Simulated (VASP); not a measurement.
# A slab model of 3 units of blue phosphorene on TaC(111), part 2 of 4

How does 3 units of blue phosphorene on TaC(111) behave as a surface?

VASP 6.6.1; PBE with D3(BJ); plane waves and PAW (Ta, C, P).

So far. Step 2 (Relaxing the slab): The run used up its steps with a largest force of 0.12 eV/Å at its last finished step, so it is continued.

**3. Going on with the relaxation**

The relaxation goes on from where it stopped.

INCAR reads:

```
SYSTEM = Ta4P6C3
PREC = Normal
ENCUT = 400
EDIFF = 1E-05
NELM = 120
ISMEAR = -1
SIGMA = 0.1
LREAL = Auto
ALGO = Fast
GGA = PE
IVDW = 12
NBANDS = 44
LORBIT = 11
LWAVE = .FALSE.
LCHARG = .FALSE.
KPAR = 4
IBRION = 2
NSW = 40
ISIF = 2
EDIFFG = -0.03
POTIM = 0.25
MAXMIX = 40
IDIPOL = 3
LDIPOL = .TRUE.
DIPOL = 0.5 0.5 0.471
```

POSCAR reads:

```
Ta4P6C3
1.0
    3.2800000000      0.0000000000      0.0000000000
   -1.6400000000      2.8405633244      0.0000000000
    0.0000000000      0.0000000000     38.7060426893
Ta C P
4 3 6
Direct
    0.6666666700      0.3333333300      0.2410497767
    0.3333333300      0.6666666700      0.3019358920
    0.0000000000      0.0000000000      0.3671725038
    0.6666666700      0.3333333300      0.4286697994
    0.0000000000      0.0000000000      0.2687302058
    0.6666666700      0.3333333300      0.3345261905
    0.3333333300      0.6666666700      0.3997612979
    0.6666666700      0.3333333300      0.4929537656
    0.3333333300      0.6666666700      0.5249209311
    0.0000000000      0.0000000000      0.6082027468
    0.6666666700      0.3333333300      0.6400671274
    0.6666666700      0.3333333300      0.7426555154
    0.3333333300      0.6666666700      0.7744290184
```

KPOINTS reads:

```
Automatic mesh
0
Gamma
12 12 1
0 0 0
```

Potentials, in the order of the species: Ta, C and P (PBE family, release 64).

The run is started by

```console
$ mpirun -np 4 vasp_std
```

Log:

```text
[... set-up lines as in an earlier step ...]
 entering main loop
       N       E                     dE             d eps       ncg     rms          rms(c)
DAV:   1     0.270148622631E+03    0.27015E+03   -0.21127E+04  1688   0.930E+02
DAV:   2    -0.851238464122E+02   -0.35527E+03   -0.33939E+03  2260   0.205E+02
DAV:   3    -0.120108180826E+03   -0.34984E+02   -0.33983E+02  2164   0.664E+01
DAV:   4    -0.121897008111E+03   -0.17888E+01   -0.17737E+01  2544   0.151E+01
DAV:   5    -0.121949047708E+03   -0.52040E-01   -0.51945E-01  2408   0.244E+00    0.427E+01
RMM:   6    -0.114671437050E+03    0.72776E+01   -0.58448E+01  1730   0.178E+01    0.191E+01
RMM:   7    -0.363699462698E+03   -0.24903E+03   -0.10149E+02  2313   0.199E+01    0.337E+01
RMM:   8    -0.268165884668E+03    0.95534E+02   -0.17605E+02  2539   0.302E+01    0.310E+01
RMM:   9    -0.172921088606E+03    0.95245E+02   -0.40484E+01  1981   0.125E+01    0.160E+01
RMM:  10    -0.115007153498E+03    0.57914E+02   -0.94346E+00  1738   0.736E+00    0.943E+00
RMM:  11    -0.111980233821E+03    0.30269E+01   -0.86510E+00  1923   0.607E+00    0.600E+00
RMM:  12    -0.109742059021E+03    0.22382E+01   -0.17626E+00  1946   0.346E+00    0.260E+00
RMM:  13    -0.109591835389E+03    0.15022E+00   -0.34661E-01  1877   0.160E+00    0.176E+00
RMM:  14    -0.109579627655E+03    0.12208E-01   -0.20774E-01  1733   0.128E+00    0.967E-01
RMM:  15    -0.109612908398E+03   -0.33281E-01   -0.95651E-02  1831   0.908E-01    0.101E+00
RMM:  16    -0.109525621863E+03    0.87287E-01   -0.42611E-02  1860   0.557E-01    0.358E-01
RMM:  17    -0.109519597651E+03    0.60242E-02   -0.17244E-02  2045   0.337E-01    0.276E-01
RMM:  18    -0.109515646608E+03    0.39510E-02   -0.48026E-03  1966   0.161E-01    0.205E-01
RMM:  19    -0.109512113493E+03    0.35331E-02   -0.55320E-03  1760   0.182E-01    0.772E-02
RMM:  20    -0.109511838419E+03    0.27507E-03   -0.16027E-03  2010   0.107E-01    0.803E-02
RMM:  21    -0.109511201415E+03    0.63700E-03   -0.57527E-04  1764   0.659E-02    0.393E-02
RMM:  22    -0.109510871253E+03    0.33016E-03   -0.47270E-04  1855   0.544E-02    0.341E-02
RMM:  23    -0.109510696706E+03    0.17455E-03   -0.13600E-04  1652   0.309E-02    0.222E-02
RMM:  24    -0.109510465054E+03    0.23165E-03   -0.12225E-04  1520   0.238E-02    0.153E-02
RMM:  25    -0.109510400574E+03    0.64480E-04   -0.41437E-05  1274   0.141E-02    0.128E-02
RMM:  26    -0.109510291115E+03    0.10946E-03   -0.70207E-05  1367   0.145E-02    0.945E-03
RMM:  27    -0.109510261307E+03    0.29808E-04   -0.15043E-05  1105   0.954E-03    0.829E-03
RMM:  28    -0.109510228594E+03    0.32713E-04   -0.14186E-05  1066   0.761E-03    0.716E-03
RMM:  29    -0.109510195169E+03    0.33426E-04   -0.13498E-05  1032   0.683E-03    0.607E-03
RMM:  30    -0.109510152807E+03    0.42362E-04   -0.23958E-05  1034   0.750E-03    0.475E-03
RMM:  31    -0.109510122398E+03    0.30409E-04   -0.19363E-05  1000   0.714E-03    0.359E-03
RMM:  32    -0.109510106053E+03    0.16345E-04   -0.15619E-05   949   0.661E-03    0.244E-03
RMM:  33    -0.109510099315E+03    0.67379E-05   -0.10317E-05   884   0.591E-03
   1 F= -.11410932E+03 E0= -.11405294E+03  d E =-.114109E+03
 curvature:   0.00 expect dE= 0.000E+00 dE for cont linesearch  0.000E+00
 trial: gam= 0.00000 g(F)=  0.106E-02 g(S)=  0.000E+00 ort = 0.000E+00 (trialstep = 0.100E+01)
 search vector abs. value=  0.106E-02
 bond charge predicted
       N       E                     dE             d eps       ncg     rms          rms(c)
DAV:   1    -0.109510921234E+03   -0.81518E-03   -0.29275E-02  2060   0.711E-01    0.827E-02
RMM:   2    -0.109520389139E+03   -0.94679E-02   -0.19178E-02  1699   0.226E-01    0.112E-01
RMM:   3    -0.109510795669E+03    0.95935E-02   -0.12505E-02  1691   0.211E-01    0.651E-02
RMM:   4    -0.109513467371E+03   -0.26717E-02   -0.40518E-03  1687   0.124E-01    0.429E-02
RMM:   5    -0.109511106035E+03    0.23613E-02   -0.23422E-03  1650   0.805E-02    0.344E-02
RMM:   6    -0.109511497461E+03   -0.39143E-03   -0.21521E-04  1447   0.353E-02    0.234E-02
RMM:   7    -0.109511210868E+03    0.28659E-03   -0.19961E-04  1352   0.237E-02    0.148E-02
RMM:   8    -0.109510997950E+03    0.21292E-03   -0.35348E-04  1493   0.253E-02    0.855E-03
RMM:   9    -0.109510992125E+03    0.58248E-05   -0.23384E-05  1162   0.130E-02
   2 F= -.11411009E+03 E0= -.11405364E+03  d E =-.769964E-03
[... from here on, the cycles between the ionic steps are left out ...]
   3 F= -.11411026E+03 E0= -.11405379E+03  d E =-.936358E-03
   4 F= -.11411052E+03 E0= -.11405403E+03  d E =-.257164E-03
   5 F= -.11411105E+03 E0= -.11405449E+03  d E =-.785354E-03
   6 F= -.11411110E+03 E0= -.11405453E+03  d E =-.840370E-03
   7 F= -.11411134E+03 E0= -.11405485E+03  d E =-.236502E-03
   8 F= -.11411187E+03 E0= -.11405561E+03  d E =-.766375E-03
   9 F= -.11411239E+03 E0= -.11405656E+03  d E =-.129228E-02
  10 F= -.11411274E+03 E0= -.11405691E+03  d E =-.346267E-03
  11 F= -.11411346E+03 E0= -.11405767E+03  d E =-.106274E-02
  12 F= -.11411380E+03 E0= -.11405811E+03  d E =-.140401E-02
  13 F= -.11411386E+03 E0= -.11405815E+03  d E =-.146947E-02
  14 F= -.11411465E+03 E0= -.11405897E+03  d E =-.782338E-03
  15 F= -.11411494E+03 E0= -.11405933E+03  d E =-.108111E-02
  16 F= -.11411545E+03 E0= -.11405990E+03  d E =-.158680E-02
  17 F= -.11411603E+03 E0= -.11406051E+03  d E =-.582653E-03
  18 F= -.11411663E+03 E0= -.11406116E+03  d E =-.118229E-02
  19 F= -.11411695E+03 E0= -.11406140E+03  d E =-.313713E-03
  20 F= -.11411737E+03 E0= -.11406166E+03  d E =-.742525E-03
  21 F= -.11411736E+03 E0= -.11406132E+03  d E =-.727167E-03
  22 F= -.11411750E+03 E0= -.11406162E+03  d E =-.870971E-03
  23 F= -.11411810E+03 E0= -.11406217E+03  d E =-.601018E-03
  24 F= -.11411837E+03 E0= -.11406238E+03  d E =-.866207E-03
  25 F= -.11411895E+03 E0= -.11406302E+03  d E =-.576197E-03
  26 F= -.11412043E+03 E0= -.11406467E+03  d E =-.206078E-02
  27 F= -.11411978E+03 E0= -.11406378E+03  d E =0.650664E-03
  28 F= -.11411985E+03 E0= -.11406373E+03  d E =0.580304E-03
 curvature:  -3.27 expect dE=-0.588E-03 dE for cont linesearch -0.108E-06
 trial: gam= 0.41907 g(F)=  0.180E-03 g(S)=  0.000E+00 ort =-0.552E-05 (trialstep = 0.209E+01)
 search vector abs. value=  0.338E-03
 bond charge predicted
       N       E                     dE             d eps       ncg     rms          rms(c)
DAV:   1    -0.109503980824E+03    0.74029E-03   -0.46767E-02  1672   0.861E-01    0.888E-02
RMM:   2    -0.109504064017E+03   -0.83193E-04   -0.12445E-03  1688   0.127E-01    0.642E-02
RMM:   3    -0.109503902967E+03    0.16105E-03   -0.58306E-04  1726   0.745E-02    0.252E-02
RMM:   4    -0.109504056307E+03   -0.15334E-03   -0.10309E-03  1815   0.571E-02    0.463E-02
RMM:   5    -0.109503984242E+03    0.72065E-04   -0.28854E-04  1522   0.348E-02    0.124E-02
RMM:   6    -0.109504005332E+03   -0.21091E-04   -0.28091E-05  1217   0.158E-02    0.744E-03
RMM:   7    -0.109504020893E+03   -0.15561E-04   -0.12909E-05  1116   0.877E-03    0.447E-03
RMM:   8    -0.109504033118E+03   -0.12225E-04   -0.44621E-06   967   0.621E-03    0.204E-03
RMM:   9    -0.109504034808E+03   -0.16898E-05   -0.26237E-06   896   0.490E-03
  29 F= -.11412012E+03 E0= -.11406389E+03  d E =-.270121E-03
 trial-energy change:   -0.000270  1 .order   -0.000240   -0.000370   -0.000110
 step:   2.9654(harm=  2.9654)  dis= 0.00371  next Energy=  -114.120113 (dE=-0.263E-03)
 reached required accuracy - stopping structural energy minimisation
```

Run time: 3.1 min. Hardware: 4 MPI ranks of Intel Xeon 6975P-C (Granite Rapids), shared host; peak memory 1.3 GiB.

OUTCAR, selected parts (step 3):

```text
The static configuration has the point symmetry C_3v.

 Found     19 irreducible k-points:

   NELECT =      62.0000    total number of electrons

 Edisp (eV)   -4.61513

 dipolmoment           0.000000      0.000000      0.014525 electrons x Angstroem

 E-fermi :   1.8079

 k-point     1 :       0.0000    0.0000    0.0000
  band No.  band energies     occupation
    ...
     29       1.0032      1.99936
     30       1.0094      1.99932
     31       1.4950      1.91612
     32       1.8639      0.72725
     33       1.8639      0.72713
     34       2.8942      0.00004
     35       2.8942      0.00004
     36       3.1018      0.00000
     37       3.5869      0.00000
     38       3.5869      0.00000
    ...

 k-point     2 :       0.0833    0.0000    0.0000
  band No.  band energies     occupation
    ...
     29       0.9631      1.99957
     30       1.0609      1.99886
     31       1.5811      1.81231
     32       1.9105      0.52774
     33       1.9165      0.50479
     34       2.3673      0.00741
     35       3.0028      0.00001
     36       3.3184      0.00000
     37       3.6673      0.00000
     38       3.6872      0.00000
    ...

 Edisp (eV)   -4.61608

  Total     -17.48432   -17.48432    -1.36054     0.00000     0.00000     0.00000
  in kB     -77.67875   -77.67875    -6.04456     0.00000     0.00000     0.00000
  external pressure =      -53.80 kB  Pullay stress =        0.00 kB

 POSITION                                       TOTAL-FORCE (eV/Angst)
 -----------------------------------------------------------------------------------
      1.64000      0.94685      9.35355         0.000000      0.000000      0.014882
     -0.00000      1.89371     11.71602         0.000000      0.000000      0.021331
      0.00000      0.00000     14.25045         0.000000      0.000000      0.002433
      1.64000      0.94685     16.63224        -0.000000      0.000000     -0.006753
      0.00000      0.00000     10.42946         0.000000      0.000000      0.017018
      1.64000      0.94685     12.98285        -0.000000      0.000000     -0.008283
     -0.00000      1.89371     15.52056         0.000000     -0.000000     -0.015750
      1.64000      0.94685     19.11737         0.000000      0.000000      0.009326
     -0.00000      1.89371     20.35644        -0.000000      0.000000      0.015409
      0.00000      0.00000     23.43619         0.000000     -0.000000      0.003080
      1.64000      0.94685     24.66925         0.000000      0.000000     -0.007662
      1.64000      0.94685     28.68879        -0.000000      0.000000     -0.027533
     -0.00000      1.89371     29.92423        -0.000000     -0.000000     -0.017498
 -----------------------------------------------------------------------------------
    total drift:                               -0.000040     -0.000066      0.080878

  FREE ENERGIE OF THE ION-ELECTRON SYSTEM (eV)
  ---------------------------------------------------
  free  energy   TOTEN  =      -114.1201197169 eV

  energy  without entropy=     -114.0076554002  energy(sigma->0) =     -114.06388756

 reached required accuracy - stopping structural energy minimisation

 vacuum level on the upper side and lower side of the slab         6.659         6.363

 total charge
# of ion       s       p       d       tot
------------------------------------------
    1        0.592   0.705   3.277   4.573
    2        0.561   0.890   3.424   4.875
    3        0.565   0.898   3.420   4.884
    4        0.586   0.802   3.414   4.801
    5        0.872   1.534   0.000   2.406
    6        0.855   1.545   0.000   2.400
    7        0.868   1.541   0.000   2.409
    8        1.047   1.403   0.000   2.449
    9        1.105   1.353   0.000   2.458
   10        1.098   1.355   0.000   2.452
   11        1.097   1.357   0.000   2.454
   12        1.097   1.356   0.000   2.452
   13        1.096   1.355   0.000   2.451
--------------------------------------------------
tot         11.438  16.093  13.535  41.065

[... 7 parts as in an earlier step ...]

[... 6 further parts left out ...]
```

CONTCAR:

```
Ta4P6C3
   1.00000000000000
     3.2799999999999998    0.0000000000000000    0.0000000000000000
    -1.6399999999999999    2.8405633244000001    0.0000000000000000
     0.0000000000000000    0.0000000000000000   38.7060426892999985
  Ta              C               P
     4     3     6
Direct
     0.6666666699999979    0.3333333300000021    0.2416559514550112
     0.3333333300000021    0.6666666699999979    0.3026923909746612
     0.0000000000000000    0.0000000000000000    0.3681712353258226
     0.6666666699999979    0.3333333300000021    0.4297065570979833
     0.0000000000000000    0.0000000000000000    0.2694529371348323
     0.6666666699999979    0.3333333300000021    0.3354218069312748
     0.3333333300000021    0.6666666699999979    0.4009854156330130
     0.6666666699999979    0.3333333300000021    0.4939117904718715
     0.3333333300000021    0.6666666699999979    0.5259242042161451
     0.0000000000000000    0.0000000000000000    0.6054918630625706
     0.6666666699999979    0.3333333300000021    0.6373487801260335
     0.6666666699999979    0.3333333300000021    0.7411967357465853
     0.3333333300000021    0.6666666699999979    0.7731151026242010
```

The data set Ta keeps the semicore shell frozen, which is cheaper and a little less accurate. The run keeps the 6 symmetry operations of its start, so it cannot find a distortion of lower symmetry.

The steps of the relaxation (22 of 29):

```csv
step,energy less that of the first step (eV),largest force (eV/Å)
1,0.0000,0.1177
2,-0.0008,0.0745
4,-0.0012,0.0451
5,-0.0017,0.0701
6,-0.0018,0.0812
8,-0.0025,0.0462
9,-0.0031,0.1148
10,-0.0034,0.1012
12,-0.0045,0.1453
13,-0.0045,0.0989
14,-0.0053,0.0830
16,-0.0061,0.0753
17,-0.0067,0.0678
18,-0.0073,0.1106
20,-0.0080,0.1174
21,-0.0080,0.1240
22,-0.0082,0.1207
24,-0.0090,0.0704
25,-0.0096,0.0634
26,-0.0111,0.0688
28,-0.0105,0.0482
29,-0.0108,0.0275
```

The atoms that moved most (Å):

```csv
atom,dx,dy,dz,length
P11,0.000,0.000,-0.105,0.105
P10,0.000,0.000,-0.105,0.105
P12,0.000,0.000,-0.056,0.056
P13,0.000,0.000,-0.051,0.051
C7,0.000,0.000,0.047,0.047
Ta4,0.000,0.000,0.040,0.040
P9,0.000,0.000,0.039,0.039
Ta3,0.000,0.000,0.039,0.039
```

Final coordinates:

```xyz
13
Lattice="3.2800 0.0000 0.0000 -1.6400 2.8406 0.0000 0.0000 0.0000 38.7060" Properties=species:S:1:pos:R:3
Ta    1.6400    0.9469    9.3535
Ta    0.0000    1.8937   11.7160
Ta    0.0000    0.0000   14.2505
Ta    1.6400    0.9469   16.6322
C     0.0000    0.0000   10.4295
C     1.6400    0.9469   12.9829
C     0.0000    1.8937   15.5206
P     1.6400    0.9469   19.1174
P     0.0000    1.8937   20.3564
P     0.0000    0.0000   23.4362
P     1.6400    0.9469   24.6692
P     1.6400    0.9469   28.6888
P     0.0000    1.8937   29.9242
```

This step gave:

```
electronic cycles                               : 218
electrons                                       : 62
free energy (TOTEN)                             : -114.1201 eV
energy at zero smearing                         : -114.0639 eV
Fermi energy                                    : 1.808 eV
labelled metallic, from the levels on this mesh : yes
dipole moment                                   : 0, 0, 0.01452 e·Å
```

The run ended after 29 ionic steps, 0.011 eV below its first step, once the forces on the free atoms met EDIFFG = -0.03.

Only the dipole across the slab is computed (IDIPOL = 3); zeros along the plane are no results.

[end of part 2 of 4]

[Lines on the potential files, build, host, timing and source positions are cut from VASP's logs without a mark.]

[Logs are printed without paths, hosts, clocks, repeated set-up lines and the standing remarks that a program may print on its own settings, such as how far it seeks lower states.]

[Hosts, paths, dates, database ids (printed as entryN), source tags and the programs' standing remarks are cut or masked in the printed files.]

[In band tables of VASP the shares of atoms and orbitals are scaled to a sum of 1 inside the atoms' spheres.]

[Runs that stopped without an error message from VASP are left out.]
